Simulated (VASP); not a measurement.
Computed with PBEsol GGA, VASP's PBE PAW potentials (set 64) (plane waves; VASP 6.6.1).

The input files of a VASP run:

### INCAR
```
SYSTEM = NbC
PREC = Accurate; ENCUT = 650; LREAL = .FALSE.
LASPH = .TRUE.
EDIFF = 1E-7; NELM = 100; ALGO = Normal
LMAXMIX = 4
ISMEAR = 1; SIGMA = 0.1
GGA = PS
IBRION = 6; NSW = 1; ISIF = 3
POTIM = 0.015; NFREE = 2
LWAVE = .FALSE.; LCHARG = .FALSE.
```

File KPOINTS:
```
Automatic mesh
0
Gamma
13 13 13
```

POSCAR:
```
NbC
1
    0.0000000000     2.2240795032     2.2240795032
    2.2240795032     0.0000000000     2.2240795032
    2.2240795032     2.2240795032    -0.0000000000
Nb C
1 1
Direct
  0.0000000000   0.0000000000   0.0000000000
  0.5000000000   0.5000000000   0.5000000000
```

POTCAR, in this order: Nb_sv C (PBE.64 set). Program: vasp_std.

Output of the run:

OUTCAR:
```


   1 f  =   16.447837 THz   103.344808 2PiTHz  548.640788 cm-1    68.022758 meV

   2 f  =   16.447837 THz   103.344808 2PiTHz  548.640788 cm-1    68.022758 meV

   3 f  =   16.447837 THz   103.344808 2PiTHz  548.640788 cm-1    68.022758 meV

   4 f/i=    0.000820 THz     0.005155 2PiTHz    0.027368 cm-1     0.003393 meV

   5 f/i=    0.000820 THz     0.005155 2PiTHz    0.027368 cm-1     0.003393 meV

   6 f/i=    0.000820 THz     0.005155 2PiTHz    0.027368 cm-1     0.003393 meV

 ELASTIC MODULI CONTR FROM IONIC RELAXATION (kBar)
 Direction    XX          YY          ZZ          XY          YZ          ZX
 --------------------------------------------------------------------------------
 XX           0.0000      0.0000      0.0000      0.0000      0.0000      0.0000
 YY           0.0000      0.0000      0.0000      0.0000      0.0000      0.0000
 ZZ           0.0000      0.0000      0.0000      0.0000      0.0000      0.0000
 XY           0.0000      0.0000      0.0000      0.0000      0.0000      0.0000
 YZ           0.0000      0.0000      0.0000      0.0000      0.0000      0.0000
 ZX           0.0000      0.0000      0.0000      0.0000      0.0000      0.0000
 --------------------------------------------------------------------------------

 TOTAL ELASTIC MODULI (kBar)
 Direction    XX          YY          ZZ          XY          YZ          ZX
 --------------------------------------------------------------------------------
 XX        7391.7705   1113.3281   1113.3281     -0.0000     -0.0000      0.0000
 YY        1113.3281   7391.7705   1113.3281     -0.0000     -0.0000      0.0000
 ZZ        1113.3281   1113.3281   7391.7705     -0.0000      0.0000      0.0000
 XY          -0.0000     -0.0000     -0.0000   1768.4459      0.0000      0.0000
 YZ          -0.0000     -0.0000      0.0000      0.0000   1768.4459      0.0000
 ZX           0.0000      0.0000      0.0000      0.0000      0.0000   1768.4459
 --------------------------------------------------------------------------------
```
(Selected blocks of OUTCAR.)

Finite-difference elastic constants of metals are sensitive to mesh and smearing; shear constants can be off by tens of GPa.

The compound is NbC in the rock salt structure. It was relaxed first. The electron count is odd and the run is not spin-polarised, which forces a metal.
